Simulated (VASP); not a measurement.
A convergence study with VASP on MgF2 (rutile): a few settings are varied, all else stays as given below, so the limit is that of these other settings. The cell's lengths are 1 % over those of the tabulated start and one atom is moved, so it is off equilibrium.

```
CELL_PARAMETERS angstrom
      4.66620     0.00000     0.00000
      0.00000     4.66620     0.00000
      0.00000     0.00000     3.08050
ATOMIC_POSITIONS crystal
  Mg 0.00000 0.00000 0.00000
  Mg 0.50000 0.50000 0.50000
  F  0.30300 0.30300 0.00000
  F  0.80300 0.19700 0.50000
  F  0.19700 0.80300 0.50000
  F  0.70999 0.69700 0.00000
```

Method: PBE GGA, VASP's PBE PAW potentials (set 64) (plane waves; VASP 6.6.1). The last row used: LREAL = Auto, 700 eV cut-off, 4×4×6 Γ-centred mesh, Gaussian smearing of 0.050 eV, potentials Mg F.

Gaps are read on the run's mesh, which can miss a band edge.

```
setting                                        E (eV/atom)  pressure (GPa)  largest force (eV/Å)  gap on the mesh (eV)  plane waves
---------------------------------------------  -----------  --------------  --------------------  --------------------  -----------
ENCUT = 400, LREAL = .FALSE., PREC = Normal        -5.2718           -9.51                 0.538                 6.916         1240
ENCUT = 500, LREAL = .FALSE., PREC = Normal        -5.2544            0.50                 0.542                 6.890         1720
ENCUT = 600, LREAL = .FALSE., PREC = Normal        -5.2560            0.55                 0.543                 6.891         2268
ENCUT = 700, LREAL = .FALSE., PREC = Normal        -5.2581            0.48                 0.540                 6.894         2844
ENCUT = 500, LREAL = .FALSE., PREC = Accurate      -5.2543            0.50                 0.541                 6.890         1720
ENCUT = 600, LREAL = .FALSE., PREC = Accurate      -5.2560            0.55                 0.541                 6.891         2268
ENCUT = 400, LREAL = Auto, PREC = Normal           -5.2717           -9.48                 0.538                 6.915         1240
ENCUT = 500, LREAL = Auto, PREC = Normal           -5.2537            0.55                 0.535                 6.890         1720
ENCUT = 600, LREAL = Auto, PREC = Normal           -5.2559            0.64                 0.533                 6.890         2268
ENCUT = 700, LREAL = Auto, PREC = Normal           -5.2580            0.29                 0.534                 6.894         2844
ENCUT = 400, LREAL = Auto, PREC = Accurate         -5.2709           -9.64                 0.536                 6.916         1240
ENCUT = 500, LREAL = Auto, PREC = Accurate         -5.2549            0.48                 0.541                 6.890         1720
ENCUT = 600, LREAL = Auto, PREC = Accurate         -5.2560            0.55                 0.540                 6.891         2268
ENCUT = 700, LREAL = Auto, PREC = Accurate         -5.2582            0.49                 0.541                 6.894         2844
```

Left out are rungs that failed or repeat a setting and relaxations that didn't move; long series are thinned to 24 rows.

The compound is MgF2 in the rutile structure. The cell was not relaxed at this level, it is distorted from the ideal structure.
